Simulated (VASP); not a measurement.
Computed with PBE GGA, VASP's PBE PAW potentials (set 64) (plane waves; VASP).

VASP input:

### POSCAR
```
CdI2
1
    2.1735764309    -3.7647451216    -0.0000000000
    2.1735764309     3.7647451216     0.0000000000
    0.0000000000     0.0000000000     7.5199699790
Cd I
1 2
Direct
  0.0000000000   0.0000000000   0.0000000000
  0.3333330000   0.6666670000   0.2275366204
  0.6666670000   0.3333330000   0.7724633796
```

INCAR:
```
# general
SYSTEM  = CdI2
PREC    = Accurate
ENCUT   = 520
LREAL   = .FALSE.
LASPH   = .TRUE.

# electronic loop
EDIFF   = 1E-6
NELM    = 100
ALGO    = Normal
LMAXMIX = 4

# smearing
ISMEAR  = 0
SIGMA   = 0.05

# functional
GGA     = PE

# ions
IBRION  = 2
NSW     = 60
ISIF    = 3
EDIFFG  = -0.02

# output
LWAVE   = .FALSE.
LCHARG  = .FALSE.
```

**KPOINTS**
```
Automatic mesh
0
Gamma
5 5 3
0 0 0
```

POTCAR, in this order: Cd I (PBE.64 set). Program: vasp_std.

Output of the run:

**OSZICAR**
```
       N       E                     dE             d eps       ncg     rms          rms(c)
DAV:   1     0.160792904083E+03    0.16079E+03   -0.11218E+04   408   0.127E+03
DAV:   2     0.341866485140E+01   -0.15737E+03   -0.15466E+03   521   0.270E+02
DAV:   3    -0.574170490221E+01   -0.91604E+01   -0.91448E+01   456   0.683E+01
DAV:   4    -0.590841142356E+01   -0.16671E+00   -0.16669E+00   655   0.852E+00
DAV:   5    -0.590898005773E+01   -0.56863E-03   -0.56862E-03   520   0.497E-01    0.585E+00
DAV:   6    -0.557367177319E+01    0.33531E+00   -0.72241E-01   428   0.865E+00    0.499E+00
DAV:   7    -0.554455912613E+01    0.29113E-01   -0.22692E-01   494   0.309E+00    0.215E+00
DAV:   8    -0.554441414594E+01    0.14498E-03   -0.27136E-02   464   0.196E+00    0.393E-01
DAV:   9    -0.554432883227E+01    0.85314E-04   -0.30242E-03   507   0.619E-01    0.116E-01
DAV:  10    -0.554434859917E+01   -0.19767E-04   -0.38300E-04   450   0.206E-01    0.360E-02
DAV:  11    -0.554436603304E+01   -0.17434E-04   -0.41810E-05   530   0.561E-02    0.166E-02
DAV:  12    -0.554436651287E+01   -0.47983E-06   -0.20722E-06   481   0.128E-02
   1 F= -.55443665E+01 E0= -.55443665E+01  d E =-.554437E+01
       N       E                     dE             d eps       ncg     rms          rms(c)
DAV:   1    -0.554492854472E+01   -0.56251E-03   -0.19689E-02   443   0.106E+00    0.121E-01
DAV:   2    -0.554463782930E+01    0.29072E-03   -0.53195E-04   456   0.270E-01    0.584E-02
DAV:   3    -0.554454625690E+01    0.91572E-04   -0.11919E-04   468   0.840E-02    0.360E-02
DAV:   4    -0.554452226031E+01    0.23997E-04   -0.40456E-05   490   0.484E-02    0.828E-03
DAV:   5    -0.554452212664E+01    0.13367E-06   -0.32868E-06   437   0.169E-02
   2 F= -.55445221E+01 E0= -.55445221E+01  d E =-.155614E-03
       N       E                     dE             d eps       ncg     rms          rms(c)
DAV:   1    -0.554630593474E+01   -0.17837E-02   -0.80320E-02   441   0.213E+00    0.245E-01
DAV:   2    -0.554511174581E+01    0.11942E-02   -0.21427E-03   454   0.537E-01    0.118E-01
DAV:   3    -0.554473463232E+01    0.37711E-03   -0.49219E-04   469   0.169E-01    0.717E-02
DAV:   4    -0.554464181138E+01    0.92821E-04   -0.16604E-04   480   0.972E-02    0.169E-02
DAV:   5    -0.554464230517E+01   -0.49379E-06   -0.13799E-05   451   0.338E-02    0.898E-03
DAV:   6    -0.554464314529E+01   -0.84012E-06   -0.11570E-06   320   0.904E-03
   3 F= -.55446431E+01 E0= -.55446431E+01  d E =-.276632E-03
       N       E                     dE             d eps       ncg     rms          rms(c)
DAV:   1    -0.554534498134E+01   -0.70268E-03   -0.30889E-02   408   0.137E+00    0.169E-01
DAV:   2    -0.554486262268E+01    0.48236E-03   -0.12680E-03   427   0.376E-01    0.764E-02
DAV:   3    -0.554474451875E+01    0.11810E-03   -0.17430E-04   487   0.101E-01    0.490E-02
DAV:   4    -0.554471879327E+01    0.25725E-04   -0.44457E-05   430   0.494E-02    0.152E-02
DAV:   5    -0.554471909108E+01   -0.29782E-06   -0.54405E-06   468   0.201E-02
   4 F= -.55447191E+01 E0= -.55447191E+01  d E =-.759458E-04
```

File OUTCAR:
```
------------------------ aborting loop because EDIFF is reached ----------------------------------------
  FORCE on cell =-STRESS in cart. coord.  units (eV):
  Direction    XX          YY          ZZ          XY          YZ          ZX
  --------------------------------------------------------------------------------------
  Total        0.0209139      0.0209139      0.0223751      0.0000000      0.0000000      0.0000000
  in kB        0.2720170      0.2720170      0.2910218      0.0000000      0.0000000      0.0000000
  external PRESSURE =       0.2783520 kB  Pullay stress =       0.0000000 kB
  volume of cell :      123.18
      direct lattice vectors                 reciprocal lattice vectors
     2.168391309 -3.755764224 -0.000000000     0.230585687 -0.133128698  0.000000000
     2.168391309  3.755764224  0.000000000     0.230585687  0.133128698 -0.000000000
    -0.000000000  0.000000000  7.562810162    -0.000000000 -0.000000000  0.132225982
  FREE ENERGIE OF THE ION-ELECTRON SYSTEM (eV)
  ---------------------------------------------------
  free  energy   TOTEN  =        -5.5447190911 eV

  energy  without entropy=       -5.5447190911  energy(sigma->0) =       -5.54471909

 reached required accuracy - stopping structural energy minimisation
```
(Selected blocks of OUTCAR.)

### CONTCAR
```
CdI2
   1.00000000000000
     2.1683913087184230   -3.7557642243277902   -0.0000000000000000
     2.1683913087184230    3.7557642243277902    0.0000000000000000
    -0.0000000000000000    0.0000000000000000    7.5628101619139958
  Cd              I
     1     2
Direct
     1.0000000000000000    0.0000000000000000    0.0000000000000000
     0.3333330000000032    0.6666669999999968    0.2275839449937601
     0.6666669999999968    0.3333330000000032    0.7724160550062399
```

Without a dispersion term in the relaxation, distances and binding between the weakly bound layers, chains or molecules are unreliable, and so is what depends on them.

The compound is CdI2 in the 1T layered structure. This run relaxes it. Symmetry was kept, so distortions that lower it aren't found. The start is the result of an earlier pass.
